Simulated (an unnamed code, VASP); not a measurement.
## BNCl2 (Cl-BN-Cl chair monolayer): VASP beside the unnamed code

Wanted: the spread between two codes on one cell, functional and k mesh. The cell is taken from a series of runs on this material, whose earlier steps may have relaxed or scaled it; both programs get it as it stands.

Program: the unnamed code. Level of theory: plane waves, with VASP 6.6.1 beside it; single point at PBE with D3(BJ). Results are calculated unless marked as measured.

## (1) The starting structure

The cell holds 4 atoms: 2 Cl, 1 N and 1 B. Cell: a = 2.558 Å, b = 2.558 Å, c = 39.207 Å, α = 90.0°, β = 90.0°, γ = 120.0°. Vacuum lies along c.

## (2) the unnamed code: relaxation, PBE with D3(BJ)

The unnamed code runs on its default PAW (the set named soft_2) files.

This run makes the geometry at which the two programs are then compared.

Contents of input.yaml:

```yaml
crystal:
  lattice:
    - [2.5575, 0.0, 0.0]
    - [-1.27875, 2.2148599702, 0.0]
    - [0.0, 0.0, 39.2066666686]
  atoms:
    - { symbol: Cl, position: [0.6666666667, 0.3333333333, 0.4476279544] }
    - { symbol: "N", position: [0.6666666667, 0.3333333333, 0.4917531032] }
    - { symbol: B, position: [0.3333333333, 0.6666666667, 0.5049311342] }
    - { symbol: Cl, position: [0.3333333333, 0.6666666667, 0.5523720456] }
  periodic: [true, true, false]
kpoints:
  mp_grid: { grid: [12, 12, 1] }
hamiltonian:
  xc: pbe
  dispersion: d3bj
scf:
  occupations: { method: fermi_dirac, width: 0.05 }
  convergence: { dr2_threshold: 1.0e-09 }
relax:
  f_tol: 0.004
  max_steps: 90
  cell: {}
output:
  write_potential: true
  write_density: true
  volumetric_format: npy
```

Started as:

```
dft run input.yaml --threads 2 --pin off --max-ram 3072MiB --backend cpu --events-out ev --progress --plain --runs-dir out
```

Numbers of over 12 decimals in the logs are rounded to 6 here.

Log:

```text
Warning: relax.cell: scf.convergence.dr2_threshold = 1e-9 eV is looser than the 2.01007000332e-10 eV advised for a relaxation that steers and ends on the stress (1e-10 eV for each atom of the cell: 4, times the square of relax.cell.stress_2d_tol = 0.05 N/m over 14.1 Å (the atoms' height at the walk's start and 5 Å past either face), 3.544e-2 GPa, over a crystal's default 0.05). What an SCF threshold leaves in a stress goes as its square root, and in the free energy as the threshold itself, and one threshold admits the most on a small cell: [figures from the program's tests cut] Set scf.convergence.dr2_threshold to 2.01007000332e-10 eV or tighter. [rest of the remark cut]
Engine: dft, x86_64-unknown-linux-gnu
Pseudopotentials: kind: paw
Pseudopotential: Cl, paw, valence charge 7, recommended cutoff 420 eV (normal), Cl.paw
Pseudopotential: N, paw, valence charge 5, recommended cutoff 420 eV (normal), N.paw
Pseudopotential: B, paw, valence charge 3, recommended cutoff 420 eV (normal), B.paw
Functional definition: PBE
  parameter kappa = 0.804
  parameter beta = 0.066725
  exchange = pbe_x(kappa = kappa, mu = beta*pi^2/3)
  correlation = pbe_c(beta = beta)
Crystal: 4 atoms, lattice volume = 222.086 Å³
Basis set: ecut = 420 eV, 4433 PW (Γ), exchange–correlation on 36×36×540 points (8 copies of the dense FFT grid, shifted against one another)
Bands: 15, of which v1, the nominal top of the filled ones, is band 11 counted from 1 (10 counted from 0)
Symmetry: 6 space group operations
Space group: P3m1 (ITA 156), of the structure as read, at distance tolerance 6.1e-5 Å
k-points: 19 of 144 (time reversal used)
Non-local potential: Cl, projectors of the file, l = 0: 2, l = 1: 2, l = 2: 2
Non-local potential: N, projectors of the file, l = 0: 2, l = 1: 2, l = 2: 1
Non-local potential: B, projectors of the file, l = 0: 2, l = 1: 2, l = 2: 1
PAW form: soft (Blöchl's): semilocal exchange-correlation on the pseudo side does not see the compensation charge
PAW one-centre angular grid: Cl, 110 points (default); XC on 64 Gauss nodes
PAW one-centre angular grid: N, 110 points (default); XC on 64 Gauss nodes
PAW one-centre angular grid: B, 110 points (default); XC on 64 Gauss nodes
Initial density: superposition of atomic densities (neutral atoms: chi_scale 0, normalization atom), corrected by the library's trained network
Initial wavefunctions: pseudopotential atomic-orbital guess
Functional: x = pbe(κ = 0.804, μ = 0.219515), c = pbe(β = 0.066725)
SCF iter   1: F=—  HF=-2696.897485 eV  |F-HF|=—  |Δ(HF+E_count)|=         —  Δρ=8.24e-3  dr2=1.01e0  ethr=1.77e-3  ⟨swp⟩=14.3  Hψ=3144  notcnv=0
preconditioner: auto → LDOS  [metal: Δε(μ)=0.099 eV  Ē_g=13.658 eV  σ=0.050 eV  W_gap=0.41  n_scr=22 (ndim 8)  ℏωp=11.7 eV  f_vac=0.781  D(μ)=0.96/eV (n_scr^D=10)  β→1.0]
SCF iter   2: F=—  HF=-2696.835478 eV  |F-HF|=—  |Δ(HF+E_count)|=   6.20e-2  Δρ=4.69e-3  dr2=1.20e-1  ethr=1.77e-3  ⟨swp⟩=4.0  Hψ=718  notcnv=0
SCF iter   3: F=—  HF=-2696.827646 eV  |F-HF|=—  |Δ(HF+E_count)|=   7.83e-3  Δρ=1.75e-3  dr2=1.85e-2  ethr=5.44e-4  ⟨swp⟩=3.6  Hψ=667  notcnv=0
SCF iter   4: F=—  HF=-2696.823972 eV  |F-HF|=—  |Δ(HF+E_count)|=   3.67e-3  Δρ=4.30e-4  dr2=2.04e-3  ethr=8.40e-5  ⟨swp⟩=3.4  Hψ=586  notcnv=0
SCF iter   5: F=—  HF=-2696.823934 eV  |F-HF|=—  |Δ(HF+E_count)|=   3.78e-5  Δρ=3.41e-4  dr2=1.62e-3  ethr=9.26e-6  ⟨swp⟩=3.3  Hψ=690  notcnv=0
SCF iter   6: F=—  HF=-2696.823824 eV  |F-HF|=—  |Δ(HF+E_count)|=   1.10e-4  Δρ=1.88e-4  dr2=5.66e-4  ethr=7.38e-6  ⟨swp⟩=1.1  Hψ=314  notcnv=0
SCF iter   7: F=—  HF=-2696.823813 eV  |F-HF|=—  |Δ(HF+E_count)|=   1.07e-5  Δρ=3.82e-5  dr2=9.67e-6  ethr=2.57e-6  ⟨swp⟩=2.6  Hψ=456  notcnv=0
SCF iter   8: F=—  HF=-2696.823799 eV  |F-HF|=—  |Δ(HF+E_count)|=   1.47e-5  Δρ=2.11e-5  dr2=1.05e-6  ethr=4.40e-8  ⟨swp⟩=3.4  Hψ=685  notcnv=0
SCF iter   9: F=—  HF=-2696.823764 eV  |F-HF|=—  |Δ(HF+E_count)|=   3.41e-5  Δρ=4.96e-6  dr2=4.34e-8  ethr=4.76e-9  ⟨swp⟩=3.3  Hψ=661  notcnv=0
SCF iter  10: F=—  HF=-2696.823765 eV  |F-HF|=—  |Δ(HF+E_count)|=   4.31e-8  Δρ=9.42e-7  dr2=3.41e-9  ethr=1.97e-10  ⟨swp⟩=3.2  Hψ=667  notcnv=0
[...]
SCF 1 converged in 11 iterations: F = -2696.823765 eV  dr2 = 1.40e-10
[...]
preconditioner: auto → Resta (q_TF=auto, 1.766 Å⁻¹)  ε∞=1.7  [insulator: Δε(μ)=1.020 eV  Ē_g=12.274 eV  σ=0.050 eV  W_gap=1.00  n_scr=22 (ndim 8)  ℏωp=10.1 eV  f_vac=0.800  D(μ)=0.00/eV (n_scr^D=0)  ε∞_Penn≈1.7  vacuum switching on, ρ_ref=1.1e-2 e/Å³]
[...]
SCF iter   6: F=—  HF=-2699.144029 eV  |F-HF|=—  |Δ(HF+E_count)|=   1.30e-5  Δρ=8.36e-6  dr2=1.46e-7  ethr=6.06e-9  ⟨swp⟩=2.8  Hψ=589  notcnv=0
SCF iter   7: F=—  HF=-2699.144029 eV  |F-HF|=—  |Δ(HF+E_count)|=   2.80e-8  Δρ=2.00e-6  dr2=7.03e-9  ethr=6.65e-10  ⟨swp⟩=2.5  Hψ=480  notcnv=0
SCF iter   8: F=-2699.144029 eV  HF=-2699.144029 eV  |F-HF|=1.06e-10  |Δ(HF+E_count)|=   4.44e-9  Δρ=5.52e-7  dr2=5.47e-10  ethr=4.55e-12  ⟨swp⟩=8.7  Hψ=2450  notcnv=0
SCF 14 converged in 8 iterations: F = -2699.144029 eV  dr2 = 5.47e-10
relax step  14: F+E_penalty+E_count = -2699.14402943 eV  Δ(F+E_penalty+E_count) = -7.210e-5 eV  max|allowed force component| = 9.092e-5 eV/Å  Δτ_max = 0.0002 Å  P = -0.004 N/m  Ω = 298.636 Å³  energy of the carried Pulay correction = -1.785e-3 eV  fix = [c, alpha, beta]  reactions: c -0.000 N/m  (8 SCF iters, accepted)
iter 1 solved again at ethr=1.33e-6 eV; its pass at ethr=3.10e-3 eV (dr2=2.93e-4 eV) is discarded
SCF iter   1: F=—  HF=-2699.145817 eV  |F-HF|=—  |Δ(HF+E_count)|=         —  Δρ=4.10e-5  dr2=7.08e-7  ethr=1.33e-6  ⟨swp⟩=4.4  Hψ=3669  notcnv=0
eigensolver tolerance schedule: the retry pair's looser diagonalisation over-reported the residual by 412.69 of it (diagonalisation noise at 0.22 of the residual, at the tolerance the schedule requests for it); recorded, not acted on — ethr = c·dr2/N_el stays at c = 1.0e-1
preconditioner: auto → Resta (q_TF=auto, 1.766 Å⁻¹)  ε∞=1.7  [insulator: Δε(μ)=1.030 eV  Ē_g=12.270 eV  σ=0.050 eV  W_gap=1.00  n_scr=22 (ndim 8)  ℏωp=10.1 eV  f_vac=0.800  D(μ)=0.00/eV (n_scr^D=0)  ε∞_Penn≈1.7  vacuum switching on, ρ_ref=1.1e-2 e/Å³]
SCF iter   2: F=—  HF=-2699.145884 eV  |F-HF|=—  |Δ(HF+E_count)|=   6.69e-5  Δρ=2.04e-5  dr2=2.93e-7  ethr=3.22e-9  ⟨swp⟩=3.5  Hψ=721  notcnv=0
SCF iter   3: F=—  HF=-2699.145904 eV  |F-HF|=—  |Δ(HF+E_count)|=   2.05e-5  Δρ=1.04e-5  dr2=1.84e-7  ethr=1.33e-9  ⟨swp⟩=2.2  Hψ=461  notcnv=0
SCF iter   4: F=—  HF=-2699.145913 eV  |F-HF|=—  |Δ(HF+E_count)|=   8.70e-6  Δρ=2.27e-6  dr2=4.92e-8  ethr=8.37e-10  ⟨swp⟩=2.9  Hψ=546  notcnv=0
SCF iter   5: F=—  HF=-2699.145913 eV  |F-HF|=—  |Δ(HF+E_count)|=   5.55e-7  Δρ=8.21e-7  dr2=1.29e-9  ethr=2.24e-10  ⟨swp⟩=2.3  Hψ=379  notcnv=0
SCF iter   6: F=-2699.145914 eV  HF=-2699.145914 eV  |F-HF|=3.90e-9  |Δ(HF+E_count)|=   7.37e-8  Δρ=4.22e-7  dr2=2.05e-10  ethr=4.55e-12  ⟨swp⟩=15.9  Hψ=2650  notcnv=0
SCF 15 converged in 6 iterations: F = -2699.145914 eV  dr2 = 2.05e-10
relax step  15: F+E_penalty+E_count = -2699.14591351 eV  Δ(F+E_penalty+E_count) = -1.884e-3 eV  max|allowed force component| = 4.789e-4 eV/Å  Δτ_max = 0.0000 Å  P = +0.006 N/m  Ω = 298.636 Å³  fix = [c, alpha, beta]  reactions: c +0.000 N/m  stress off target by 6.36e-3 N/m on what of the cell is left free  SCF on the basis re-selected at this cell (its energy is not comparable with the rows above)  (6 SCF iters)
basis re-selected at this cell: Δ(F+E_penalty+E_count) = -1.884e-3 eV, ΔP = +0.011 N/m vs the last step (what re-selecting the basis moved, of the pressure what is left beyond the Pulay correction that the steps carried, after the strain that the cell walked since its last selection, with what the two solves' SCF thresholds leave and, on support functions, any second-order correction that the steps lacked; it is no m [...]
WARN: The output density's exchange-correlation potential varies sharply where the density is thin. Do not read a vacuum level from v_tot or v_xc, or from such a field of the output density. On a cell that repeats whose density bears no net charge and no dipole along the vacuum's axis use v_es (v_loc + v_h of the components); under efield.dipole_correction with no amplitude use v_es + v_field, which holds any externa [...]
SCF converged after 6 iterations
Free energy (F): -2699.145914 eV
Harris-Foulkes:  -2699.145914 eV  (|F-HF|=3.90e-9)
Internal energy: -2699.145912 eV  (E = F + TS)
E sigma→0 (E₀):  -2699.145913 eV
Entropy (-TS):   -0.000001 eV (-0.000 meV/atom)
Fermi energy:    -3.999091 eV
--- Per-component energies (eV) ---
  E_band       = -274.034104
  E_kinetic    = 497.629965
  E_local      = -45752.530023  (includes V_loc(G=0)·N_el)
  E_nonlocal   = 113.718532
  E_hartree    = 22618.835282
  E_xc         = -304.743982
  E_vxc        = -356.453324  (∫ρ·V_xc dr)
  E_paw        = -1523.194106  (= ΣΔE_a)
  E_vpaw       = -14.069745  (= ΣTr[D̂ρ^β])
  E_aug_tail   = 0.000269  (compensation charges beyond the density's cutoff)
  E_ewald      = 21651.788326
  E_disp       = -0.650177  (pairwise vdW)
  E_smearing   = -0.000001  (= −TS)
  E_closure    = -0.000000  (closes the sum)
  Σ components = -2699.145914   (vs F -2699.145914, Δ=0.00e0)
--- Forces (eV/Å), atoms counted from 1 ---
  atom   1  Cl    -0.00000000    -0.00000000    -0.00001429
  atom   2  N     -0.00000000     0.00000000     0.00048063
  atom   3  B     -0.00000000    -0.00000000    -0.00025491
  atom   4  Cl     0.00000000     0.00000000    -0.00020436
  max |Σ_I F_I| component: 7.07e-6 eV/Å
--- 2D stress c σ (N/m, compression-positive) ---
        0.006364      -0.000000      -0.000000
       -0.000000       0.006364      -0.000000
       -0.000000      -0.000000       0.000000
  P = ½ c Tr σ = 0.0064 N/m
--- Band table (eV; the first three rows and the last of 19) ---
  k-point 0: bands = [... 7 lower, -5.3219, -5.3219, -4.5362, -4.5362, -3.5061, -2.4289, -0.4740, -0.2333]
  k-point 1: bands = [... 7 lower, -5.7612, -5.4052, -4.9597, -4.6110, -3.3690, -2.0402, -0.3266, -0.1105]
  k-point 2: bands = [... 7 lower, -6.7411, -5.9797, -5.6295, -4.8115, -3.1409, -1.3566, 0.0905, 0.2246]
  k-point 18: bands = [... 7 lower, -9.2476, -8.4676, -8.1264, -8.0116, -2.1711, 1.2112, 1.9989, 2.3944]
  the weakly bound empty levels are not read free of the cell's end (no_gap_told)
--- Relaxed structure (13 steps of the walk, 12 accepted, 2 SCFs on fresh bases) ---
  F+E_penalty+E_count = -2699.14591351 eV   max|allowed force component| = 4.789e-4 eV/Å   (the final SCF, on the basis selected at the relaxed cell)
  cell:  # Å, volume = 298.6360 Å³
    - [2.965690, 0.0, 0]
    - [-1.482845, 2.568363, 0]
    - [0, 0, 39.2066666686]
  atoms:
    - { symbol: Cl, position: [0.666667, 0.333333, 0.447230] }
    - { symbol: N, position: [0.666667, 0.333333, 0.492820] }
    - { symbol: B, position: [0.333333, 0.666667, 0.506023] }
    - { symbol: Cl, position: [0.333333, 0.666667, 0.550611] }
```

Wall time 55 s (2 threads of Intel Xeon Platinum 8375C at 2.90GHz (Ice Lake), shared host); peak memory 0.55 GiB.

In the SCF lines HF is the Harris–Foulkes energy and dr2 the Hartree energy of the density residual, in eV; the loop may stop once dr2 is under the threshold and the program's other checks hold. Hψ counts applications of the Hamiltonian.

(Continued in part 2 of 2.)

[Lines on the potential files, build, host, timing and source positions are cut from VASP's logs without a mark.]

[Logs are printed without paths, hosts, clocks, repeated set-up lines and the standing remarks that a program may print on its own settings, such as how far it seeks lower states.]

[Hosts, paths, dates, database ids (printed as entryN), source tags and the programs' standing remarks are cut or masked in the printed files.]
